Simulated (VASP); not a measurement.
Here is the system:

```
MnAs
1.0
    1.61225    -2.79250     0.00000
    1.61225     2.79250     0.00000
    0.00000     0.00000     5.53424
Mn As
2 2
Direct
  0.00000   0.00000   0.50000
  0.00000   0.00000   0.00000
  0.33333   0.66667   0.25000
  0.66667   0.33333   0.75000
```
Starting moments (μB, in the order of the record's atoms Mn Mn As As): 2.9 2.9 -0.1 -0.1.

Computed with PBE GGA, VASP's PBE PAW potentials (set 64) (plane waves; VASP 6.6.1). Run with 500 eV cut-off, 11×11×6 Γ-centred mesh, first-order Methfessel-Paxton smearing of 0.10 eV, potentials Mn_pv As.

Estimate the cell moment, energy per atom (σ→0), pressure, band gap (on the k-mesh) with the smallest direct gap where there is one.

```yaml
band gap (on the k-mesh): none (metal, semimetal or under 0.01 eV)
cell_moment: 2.46 μB
energy per atom (σ→0): -654.9 kJ/mol of atoms
pressure: 30.05 GPa
```

Give the moment on each site (PAW-sphere projection).

| site | moment (μB) |
|---|---|
| Mn1 | 1.30 |
| Mn2 | 1.30 |
| As3 | -0.06 |
| As4 | -0.06 |

The compound is MnAs in the NiAs type structure. It was relaxed first under an external pressure of 30 GPa.
